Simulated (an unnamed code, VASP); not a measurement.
**SnO2: VASP beside the unnamed code**

Wanted: the spread between two codes on one cell, functional and k mesh. The cell is taken from a series of runs on this material, whose earlier steps may have relaxed, scaled, displaced or heated it; both programs get it as it stands.

Method: plane waves, with VASP 6.6.1 beside it; PBE, in the unnamed code.

## (1) The starting structure

The cell holds 3 atoms: 1 Sn and 2 O. Cell: a = 3.102 Å, b = 3.102 Å, c = 28.700 Å, α = 90.0°, β = 90.0°, γ = 120.0°. It derives from SnO2. Vacuum lies along c.

Coordinates:

```
Sn O
1.0
     3.10194    0.00000    0.00000
    -1.55097    2.68636    0.00000
     0.00000    0.00000   28.70000
Sn O
1 2
Cartesian
  0.0000 1.7909 10.0000
  1.6610 1.0860 11.2304
  1.4410 0.7049 8.7696
```

## (2) VASP: single point, PBE, pair 1

A single point takes one fixed geometry, so differences don't come from the geometry; what else differs is listed under the comparison.

Lines of VASP's logs that name or quote its potential files are left out.

INCAR reads:

```
SYSTEM = SnO2
PREC = Accurate
ENCUT = 520
EDIFF = 1E-06
NELM = 120
ISMEAR = 0
SIGMA = 0.02
LREAL = .FALSE.
ALGO = Normal
GGA = PE
NBANDS = 19
LORBIT = 11
LWAVE = .FALSE.
LCHARG = .FALSE.
ISIF = 2
LDIPOL = .TRUE.
IDIPOL = 3
DIPOL = 0.5 0.5 0.348
LVHAR = .TRUE.
LASPH = .TRUE.
GGA_COMPAT = .FALSE.
EFERMI = MIDGAP
NELMDL = -8
KPAR = 2
```

POSCAR reads:

```
SnO2
1.0
    3.1019443762      0.0000000000      0.0000000000
   -1.5509721881      2.6863626309      0.0000000000
    0.0000000000      0.0000000000     28.7000000000
Sn O
1 2
Direct
    0.3333333333      0.6666666667      0.3484320557
    0.7375899242      0.4042565909      0.3913020119
    0.5957434091      0.2624100758      0.3055620995
```

KPOINTS reads:

```
Automatic mesh
0
Gamma
12 12 1
0 0 0
```

Potentials, in the order of the species: Sn_d and O (PBE family, release 64).

Command:

```console
$ mpirun -np 2 vasp_std
```

Numbers of over 12 decimals in the logs are rounded to 6 here.

The program printed:

```text
[banner, memory and clock lines left out]
running    2 mpi-ranks, on    1 nodes
 distrk:  each k-point on    1 cores,    2 groups
 distr:  one band on    1 cores,    1 groups

 POSCAR found type information on POSCAR SnO
 POSCAR found :  2 types and       3 ions
 LDA part: xc-table for (Slater+PW92), standard interpolation
 POSCAR, INCAR and KPOINTS ok, starting setup
 FFT: planning ... GRIDC
 FFT: planning ... GRID_SOFT
 FFT: planning ... GRID
 WAVECAR not read
 entering main loop
       N       E                     dE             d eps       ncg     rms          rms(c)
DAV:   1     0.240648770249E+03    0.24065E+03   -0.11679E+04  1874   0.113E+03
DAV:   2     0.156693223745E+02   -0.22498E+03   -0.21499E+03  2256   0.277E+02
DAV:   3    -0.186791186362E+02   -0.34348E+02   -0.33684E+02  1962   0.130E+02
DAV:   4    -0.196940404477E+02   -0.10149E+01   -0.10142E+01  2284   0.271E+01
DAV:   5    -0.197109962660E+02   -0.16956E-01   -0.16954E-01  2186   0.354E+00
DAV:   6    -0.197116170556E+02   -0.62079E-03   -0.62079E-03  2308   0.632E-01
DAV:   7    -0.197116436277E+02   -0.26572E-04   -0.26572E-04  2415   0.104E-01
DAV:   8    -0.197116437947E+02   -0.16702E-06   -0.16698E-06  2120   0.875E-03    0.104E+01
DAV:   9    -0.167489953164E+02    0.29626E+01   -0.15567E+01  2713   0.671E+01    0.446E+00
DAV:  10    -0.167351237137E+02    0.13872E-01   -0.10826E+00  1744   0.826E+00    0.225E+00
DAV:  11    -0.167052255858E+02    0.29898E-01   -0.14410E-01  2253   0.321E+00    0.728E-01
DAV:  12    -0.167002326380E+02    0.49929E-02   -0.19284E-02  2622   0.197E+00    0.141E-01
DAV:  13    -0.167010382282E+02   -0.80559E-03   -0.28558E-03  2035   0.516E-01    0.496E-02
DAV:  14    -0.167011749947E+02   -0.13677E-03   -0.47287E-04  2691   0.277E-01    0.226E-02
DAV:  15    -0.167012737886E+02   -0.98794E-04   -0.59989E-05  2175   0.698E-02    0.106E-02
DAV:  16    -0.167013450337E+02   -0.71245E-04   -0.12110E-05  2217   0.227E-02    0.343E-03
DAV:  17    -0.167014620239E+02   -0.11699E-03   -0.23183E-05  2137   0.305E-02    0.486E-03
DAV:  18    -0.167014821075E+02   -0.20084E-04   -0.13978E-06  1925   0.124E-02    0.206E-03
DAV:  19    -0.167015044223E+02   -0.22315E-04   -0.23905E-06  1764   0.119E-02    0.691E-04
DAV:  20    -0.167015082551E+02   -0.38328E-05   -0.21586E-07  1820   0.384E-03    0.471E-04
DAV:  21    -0.167015102617E+02   -0.20066E-05   -0.76398E-08  1623   0.169E-03    0.144E-04
DAV:  22    -0.167015107156E+02   -0.45389E-06   -0.21281E-08  1609   0.123E-03
   1 F= -.16701511E+02 E0= -.16701511E+02  d E =0.000000E+00
```

From OUTCAR (step 2):

```text
ion  position               nearest neighbor table
   1  0.333  0.667  0.348-   3 2.02   2 2.02   3 2.18   2 2.18   2 2.33   3 2.33
   2  0.738  0.404  0.391-   1 2.02   1 2.18   1 2.33
   3  0.596  0.262  0.306-   1 2.02   1 2.18   1 2.33

  LATTYP: Found a hexagonal cell.
 ALAT       =     3.1019443762
 C/A-ratio  =     9.2522613301

 Subroutine GETGRP returns: Found  2 space group operations
 (whereof  1 operations were pure point group operations)

The static configuration has the point symmetry C_1 .
 The point group associated with its full space group is C_2 .

 Found     43 irreducible k-points:

   k-points           NKPTS =     43   k-points in BZ     NKDIM =     43   number of bands    NBANDS=     19

   dimension x,y,z NGX =    24 NGY =   24 NGZ =  216
   dimension x,y,z NGXF=    48 NGYF=   48 NGZF=  432

   ENCUT  =  520.0 eV  38.22 Ry    6.18 a.u.   5.77  5.77 53.36*2*pi/ulx,y,z

   NELECT =      26.0000    total number of electrons

 k-points in reciprocal lattice and weights: Automatic mesh
   0.00000000  0.00000000  0.00000000       0.007
   0.08333333  0.00000000  0.00000000       0.028
  -0.08333333  0.08333333  0.00000000       0.014
   0.16666667  0.00000000  0.00000000       0.028
  -0.16666667  0.16666667  0.00000000       0.014
   0.25000000  0.00000000  0.00000000       0.028
  -0.25000000  0.25000000  0.00000000       0.014
   0.33333333  0.00000000  0.00000000       0.028
  -0.33333333  0.33333333  0.00000000       0.014
[...]
0.41666667  0.33333333  0.00000000       0.028
   0.33333333  0.33333333  0.00000000       0.014

 dipolmoment           0.000000      0.000000     -0.000002 electrons x Angstroem

 average (electrostatic) potential at core
       1-112.3256       2 -80.2995       3 -80.2995

 E-fermi :  -5.8902

 k-point     1 :       0.0000    0.0000    0.0000
  band No.  band energies     occupation
    ...
      9      -7.7224      2.00000
     10      -7.6804      2.00000
     11      -7.1120      2.00000
     12      -7.1090      2.00000
     13      -6.8236      2.00000
     14      -5.4017      0.00000
     15      -0.6094      0.00000
     16       1.8813      0.00000
     17       2.0827      0.00000
     18       2.2267      0.00000
    ...

 k-point     2 :       0.0833    0.0000    0.0000
  band No.  band energies     occupation
    ...
      9      -8.0626      2.00000
     10      -7.7910      2.00000
     11      -7.3296      2.00000
     12      -7.1149      2.00000
     13      -6.8427      2.00000
     14      -5.0207      0.00000
     15      -0.2751      0.00000
     16       2.0063      0.00000
     17       2.2194      0.00000
     18       2.3686      0.00000
    ...

 k-point     3 :      -0.0833    0.0833    0.0000
  band No.  band energies     occupation
    ...
      9      -8.0310      2.00000
     10      -7.8397      2.00000
     11      -7.3053      2.00000
     12      -7.1697      2.00000
     13      -6.8157      2.00000
     14      -4.9945      0.00000
     15      -0.2832      0.00000
     16       2.0023      0.00000
     17       2.2202      0.00000
     18       2.3676      0.00000
    ...

  Total        0.9680009      1.6671219      0.0891277      0.6054565     -0.5712651     -0.3298199
  in kB        6.4849375     11.1685654      0.5970942      4.0561407     -3.8270816     -2.2095656
  external PRESSURE =       6.0835324 kB  Pullay stress =       0.0000000 kB

  energy-cutoff  :      520.00
  volume of cell :      239.16
      direct lattice vectors                 reciprocal lattice vectors
     3.101944376  0.000000000  0.000000000     0.322378444  0.186125281  0.000000000
    -1.550972188  2.686362631  0.000000000     0.000000000  0.372250562  0.000000000
     0.000000000  0.000000000 28.700000000     0.000000000  0.000000000  0.034843206

 POSITION                                       TOTAL-FORCE (eV/Angst)
 -----------------------------------------------------------------------------------
     -0.00000      1.79091     10.00000         0.703366     -0.406089      0.000000
      1.66097      1.08598     11.23037        -0.485450     -0.028647      0.060448
      1.44097      0.70493      8.76963        -0.217916      0.434736     -0.060448
 -----------------------------------------------------------------------------------
    total drift:                               -0.000001      0.000001     -0.000010

  FREE ENERGIE OF THE ION-ELECTRON SYSTEM (eV)
  ---------------------------------------------------
  free  energy   TOTEN  =       -16.7015107156 eV

  energy  without entropy=      -16.7015107156  energy(sigma->0) =      -16.70151072

 vacuum level on the upper side and lower side of the slab         2.205         2.205

 total charge
# of ion       s       p       d       tot
------------------------------------------
    1        0.968   1.064  10.264  12.296
    2        1.593   3.350   0.000   4.943
    3        1.593   3.350   0.000   4.943
--------------------------------------------------
tot          4.154   7.764  10.264  22.182

[... 3 further parts left out ...]
```

The run ends at a pressure of 0.61 GPa, with forces up to 0.81 eV/Å.

## (3) the unnamed code: single point, PBE, pair 1

The unnamed code runs on its default PAW (the set named soft_2) files.

The same cell, functional, mesh and smearing now go to the unnamed code, which takes its cutoff from its data sets.

input.yaml reads:

```yaml
crystal:
  lattice:
    - [3.1019443762, 0.0, 0.0]
    - [-1.5509721881, 2.6863626309, 0.0]
    - [0.0, 0.0, 28.7]
  atoms:
    - { symbol: Sn, position: [0.3333333333, 0.6666666667, 0.3484320557] }
    - { symbol: O, position: [0.7375899242, 0.4042565909, 0.3913020119] }
    - { symbol: O, position: [0.5957434091, 0.2624100758, 0.3055620995] }
  periodic: [true, true, false]
kpoints:
  mp_grid: { grid: [12, 12, 1] }
hamiltonian:
  xc: pbe
scf:
  occupations: { method: gaussian, width: 0.02 }
output:
  forces: true
  stress: true
  eigenvalues: true
```

Command:

```console
$ dft run input.yaml --threads 4 --pin off --max-ram 14336MiB --backend cpu --events-out ev --progress --plain --runs-dir out
```

The program printed:

```text
Engine: dft, aarch64-unknown-linux-gnu
Pseudopotentials: kind: paw
Pseudopotential: Sn, paw, valence charge 14, recommended cutoff 420 eV (normal), Sn.paw
Pseudopotential: O, paw, valence charge 6, recommended cutoff 420 eV (normal), O.paw
Functional definition: PBE
  parameter kappa = 0.804
  parameter beta = 0.066725
  exchange = pbe_x(kappa = kappa, mu = beta*pi^2/3)
  correlation = pbe_c(beta = beta)
Crystal: 3 atoms, lattice volume = 239.156 Å³
Basis set: ecut = 420 eV, 4631 PW (Γ), exchange–correlation on 48×48×384 points (8 copies of the dense FFT grid, shifted against one another)
Bands: 17, of which v1, the nominal top of the filled ones, is band 13 counted from 1 (12 counted from 0)
Symmetry: 2 space group operations
Space group: C2 (ITA 5), of the structure as read, at distance tolerance 6.2e-5 Å
k-points: 43 of 144 (time reversal used)
Non-local potential: Sn, projectors of the file, l = 0: 2, l = 1: 2, l = 2: 2, l = 3: 2
Non-local potential: O, projectors of the file, l = 0: 2, l = 1: 2, l = 2: 1
PAW form: soft (Blöchl's): semilocal exchange-correlation on the pseudo side does not see the compensation charge
PAW one-centre angular grid: Sn, 590 points (default); XC on 64 Gauss nodes
PAW one-centre angular grid: O, 110 points (default); XC on 64 Gauss nodes
Initial density: superposition of atomic densities (neutral atoms: chi_scale 0, normalization atom), corrected by the library's trained network
Initial wavefunctions: pseudopotential atomic-orbital guess
Functional: x = pbe(κ = 0.804, μ = 0.219515), c = pbe(β = 0.066725)
SCF iter   1: F=—  HF=-7157.043467 eV  |F-HF|=—  |Δ(HF+E_count)|=         —  Δρ=2.49e-3  dr2=9.88e-3  ethr=1.77e-3  ⟨swp⟩=14.6  Hψ=7396  notcnv=0
preconditioner: auto → none  [insulator: Δε(μ)=0.997 eV  Ē_g=18.688 eV  σ=0.020 eV  W_gap=1.00  n_scr=16 (ndim 8)  ℏωp=12.2 eV  f_vac=0.812  D(μ)=0.00/eV (n_scr^D=0)  ε∞_Penn≈1.4]
SCF iter   2: F=—  HF=-7157.041622 eV  |F-HF|=—  |Δ(HF+E_count)|=   1.84e-3  Δρ=1.48e-3  dr2=3.07e-3  ethr=3.80e-5  ⟨swp⟩=5.1  Hψ=2550  notcnv=0
SCF iter   3: F=—  HF=-7157.041044 eV  |F-HF|=—  |Δ(HF+E_count)|=   5.78e-4  Δρ=6.43e-4  dr2=6.34e-4  ethr=1.18e-5  ⟨swp⟩=3.6  Hψ=1508  notcnv=0
SCF iter   4: F=—  HF=-7157.041010 eV  |F-HF|=—  |Δ(HF+E_count)|=   3.38e-5  Δρ=2.66e-4  dr2=1.02e-4  ethr=2.44e-6  ⟨swp⟩=3.2  Hψ=1430  notcnv=0
SCF iter   5: F=—  HF=-7157.041010 eV  |F-HF|=—  |Δ(HF+E_count)|=   2.06e-8  Δρ=6.81e-5  dr2=6.80e-6  ethr=3.94e-7  ⟨swp⟩=3.8  Hψ=1543  notcnv=0
SCF iter   6: F=—  HF=-7157.041062 eV  |F-HF|=—  |Δ(HF+E_count)|=   5.12e-5  Δρ=1.34e-5  dr2=3.78e-7  ethr=2.61e-8  ⟨swp⟩=3.5  Hψ=1970  notcnv=0
iter 7 met the thresholds in force, and the SCF goes on: an eigenvalue changes by 22.95 meV, over its tolerance of 10.00 meV (output.eigenvalues, Limitations)
SCF iter   7: F=-7157.041063 eV  HF=-7157.041062 eV  |F-HF|=1.96e-7  |Δ(HF+E_count)|=   8.44e-7  Δρ=3.50e-6  dr2=2.40e-8  ethr=3.85e-10  ⟨swp⟩=15.6  Hψ=5427  notcnv=0
SCF iter   8: F=-7157.041063 eV  HF=-7157.041063 eV  |F-HF|=2.32e-10  |Δ(HF+E_count)|=   2.09e-7  Δρ=5.39e-7  dr2=4.62e-10  ethr=9.23e-11  ⟨swp⟩=7.3  Hψ=3778  notcnv=0
SCF 1 converged in 8 iterations: F = -7157.041063 eV  dr2 = 4.62e-10
  greatest PAW one-centre occupation: 0.994 electrons in one spin orbital (limit 2), on the Sn atom at site 0 (counted from 0), in its partial waves of l = 2
SCF converged after 8 iterations
an eigenvalue changed by more than its tolerance at an iteration that met the thresholds in force, so the SCF went on 1 time: the last check found none over its tolerance
Free energy (F): -7157.041063 eV
Harris-Foulkes:  -7157.041063 eV  (|F-HF|=2.32e-10)
Internal energy: -7157.041063 eV  (E = F + TS)
E sigma→0 (E₀):  -7157.041063 eV
Fermi energy:    -8.071765 eV
--- Per-component energies (eV) ---
  E_band       = -525.430855
  E_kinetic    = 536.151966
  E_local      = -45927.165344  (includes V_loc(G=0)·N_el)
  E_nonlocal   = 66.132257
  E_hartree    = 22759.868549
  E_xc         = -527.280945
  E_vxc        = -281.354203  (∫ρ·V_xc dr)
  E_paw        = -4460.128577  (= ΣΔE_a)
  E_vpaw       = -438.937205  (= ΣTr[D̂ρ^β])
  E_aug_tail   = 0.004684  (compensation charges beyond the density's cutoff)
  E_ewald      = 20395.376348
  E_smearing   = -0.000000  (= −TS)
  E_closure    = 0.000000  (closes the sum)
  Σ components = -7157.041063   (vs F -7157.041063, Δ=0.00e0)
--- Forces (eV/Å), atoms counted from 1 ---
  atom   1  Sn     0.69054293    -0.39868515     0.00000000
  atom   2  O     -0.46241581    -0.00355603    -0.01088526
  atom   3  O     -0.22812829     0.40224185     0.01088526
  max |Σ_I F_I| component: 1.17e-6 eV/Å
--- 2D stress c σ (N/m, compression-positive) ---
        1.563389       1.166169       0.000000
        1.166169       2.909966       0.000000
        0.000000       0.000000       0.000000
  P = ½ c Tr σ = 2.2367 N/m
--- Band table (eV; the first three rows and the last of 43) ---
  k-point 0: bands = [... 9 lower, -9.8670, -9.2989, -9.2963, -9.0176, -7.5673, -2.7937, -0.3275, -0.1323]
  k-point 1: bands = [... 9 lower, -9.9789, -9.5169, -9.3019, -9.0376, -7.1885, -2.4600, -0.2032, 0.0050]
  k-point 2: bands = [... 9 lower, -10.2880, -10.0082, -9.3276, -8.9895, -6.4612, -1.6522, -0.0143, 0.2993]
  k-point 42: bands = [... 9 lower, -11.9121, -10.8676, -9.5993, -8.5907, -4.2927, -3.8352, -0.1759, 3.0776]
```

Elapsed: 5.5 s, on 4 threads of Arm Neoverse V1, shared host; peak memory 0.54 GiB.

## (4) Comparison

Known differences besides the potentials themselves: the unnamed code cuts the interaction across the vacuum, VASP repeats the sheet with a dipole correction (LDIPOL); the cutoff is 420 eV in the unnamed code and 520 eV in VASP. Total energies have different zeros and are not compared.

Compared:

```
              quantity  unnamed  VASP  difference
gap on the k mesh (eV)   1.010  0.977      +0.033
```

Forces (eV/Å; atoms numbered as in POSCAR):

```
atom         unnamed x, y, z           VASP x, y, z
 Sn1    0.691, -0.399, 0.000   0.703, -0.406, 0.000
  O2  -0.462, -0.004, -0.011  -0.485, -0.029, 0.060
  O3    -0.228, 0.402, 0.011  -0.218, 0.435, -0.060
```

The forces differ by 38 meV/Å r.m.s., which is 10.6 % of the r.m.s. force of 0.356 eV/Å (both taken over all components). A gap on the mesh is an upper bound, since the band edges may lie between its points. Where the cell holds vacuum, a pressure given here is an average over it and none of the material.

## (5) VASP: single point, PBE, pair 2

With cell and atoms fixed, the geometry can't cause a difference; cores, projectors, grids and the points listed under the comparison can.

INCAR is that of step 2.

POSCAR reads:

```
SnO2
1.0
    3.1019443762      0.0000000000      0.0000000000
   -1.5509721881      2.6863626309      0.0000000000
    0.0000000000      0.0000000000     28.7000000000
Sn O
1 2
Direct
    0.3333333333      0.6666666667      0.3484320557
    0.6707740130      0.3609308040      0.3913020119
    0.6625593203      0.3057358627      0.3055620995
```

KPOINTS is that of step 2.

Command:

```console
$ mpirun -np 2 vasp_std
```

The program printed:

```text
[... set-up lines as in an earlier step ...]
 entering main loop
       N       E                     dE             d eps       ncg     rms          rms(c)
DAV:   1     0.234567852425E+03    0.23457E+03   -0.11802E+04  3276   0.113E+03
DAV:   2     0.145851390653E+02   -0.21998E+03   -0.21241E+03  3870   0.272E+02
DAV:   3    -0.187983728339E+02   -0.33384E+02   -0.33001E+02  3458   0.128E+02
DAV:   4    -0.196987286652E+02   -0.90036E+00   -0.89975E+00  4035   0.253E+01
[...]
DAV:  20    -0.167288464344E+02   -0.11595E-04   -0.96133E-07  3059   0.802E-03    0.488E-04
DAV:  21    -0.167288503833E+02   -0.39489E-05   -0.20414E-07  2984   0.372E-03    0.395E-04
DAV:  22    -0.167288511697E+02   -0.78639E-06   -0.43504E-08  3030   0.157E-03
   1 F= -.16728851E+02 E0= -.16728851E+02  d E =-.112107-125
```

From OUTCAR (step 5):

```text
  Total        0.2456113      0.3985571      0.0802472     -0.0735761     -0.0074200      0.0029969
  in kB        1.6454264      2.6700573      0.5376008     -0.4929089     -0.0497092      0.0200774
  external PRESSURE =       1.6176948 kB  Pullay stress =       0.0000000 kB

 POSITION                                       TOTAL-FORCE (eV/Angst)
 -----------------------------------------------------------------------------------
     -0.00000      1.79091     10.00000        -0.073053     -0.075342      0.004217
      1.52091      0.96959     11.23037         0.037685      0.035504      0.054419
      1.58103      0.82132      8.76963         0.035368      0.039839     -0.058636
 -----------------------------------------------------------------------------------
    total drift:                               -0.000006      0.000015      0.000272

  FREE ENERGIE OF THE ION-ELECTRON SYSTEM (eV)
  ---------------------------------------------------
  free  energy   TOTEN  =       -16.7288511697 eV

  energy  without entropy=      -16.7288511697  energy(sigma->0) =      -16.72885117

[... 1 part as in an earlier step ...]

[... 2 further parts left out ...]
[key lines of the parts left out:]
E-fermi :  -5.9260
```

The run ends at a pressure of 0.16 GPa, with forces up to 0.11 eV/Å.

## (6) the unnamed code: single point, PBE, pair 2

The same cell, functional, mesh and smearing now go to the unnamed code, which takes its cutoff from its data sets.

The cell is taken from a series of runs on this material, whose earlier steps may have relaxed, scaled, displaced or heated it; both programs get it as it stands.

input.yaml, the sections that differ from step 3:

```yaml
crystal:
  lattice:
    - [3.1019443762, 0.0, 0.0]
    - [-1.5509721881, 2.6863626309, 0.0]
    - [0.0, 0.0, 28.7]
  atoms:
    - { symbol: Sn, position: [0.3333333333, 0.6666666667, 0.3484320557] }
    - { symbol: O, position: [0.670774013, 0.360930804, 0.3913020119] }
    - { symbol: O, position: [0.6625593203, 0.3057358627, 0.3055620995] }
  periodic: [true, true, false]
# kpoints, hamiltonian, scf, output: as in step 3
```

Command:

```console
$ dft run input.yaml --threads 4 --pin off --max-ram 14336MiB --backend cpu --events-out ev --progress --plain --runs-dir out
```

The program printed:

```text
[...]
Crystal: 3 atoms, lattice volume = 239.156 Å³
Basis set: ecut = 420 eV, 4631 PW (Γ), exchange–correlation on 48×48×384 points (8 copies of the dense FFT grid, shifted against one another)
Bands: 17, of which v1, the nominal top of the filled ones, is band 13 counted from 1 (12 counted from 0)
Symmetry: 1 space group operations
[...]
k-points: 74 of 144 (time reversal used)
[...]
--- Band table (eV; the first three rows and the last of 74) ---
  k-point 0: bands = [... 9 lower, -9.8272, -9.2726, -9.2639, -9.1097, -7.7637, -2.7675, -0.3434, -0.1133]
  k-point 1: bands = [... 9 lower, -9.9230, -9.5305, -9.2766, -9.0763, -7.3545, -2.4326, -0.2205, 0.0291]
  k-point 2: bands = [... 9 lower, -10.1992, -10.1181, -9.3086, -8.9761, -6.5972, -1.6105, -0.1416, 0.2798]
  k-point 73: bands = [... 9 lower, -11.8064, -11.0964, -9.4456, -8.5301, -4.6790, -4.0053, 0.8354, 2.2053]
[key lines of the parts left out:]
SCF converged after 10 iterations
Free energy (F): -7157.061925 eV
Fermi energy:    -8.115390 eV
P = ½ c Tr σ = 0.3105 N/m
```

Wall time 10 s (4 threads of Arm Neoverse V1, shared host); peak memory 0.63 GiB.

(Continued in part 2 of 2.)

[Lines on the potential files, build, host, timing and source positions are cut from VASP's logs without a mark.]

[Logs are printed without paths, hosts, clocks, repeated set-up lines and the standing remarks that a program may print on its own settings, such as how far it seeks lower states.]

[Hosts, paths, dates, database ids (printed as entryN), source tags and the programs' standing remarks are cut or masked in the printed files.]

[VASP runs that did not converge can be left out without a line of their own.]
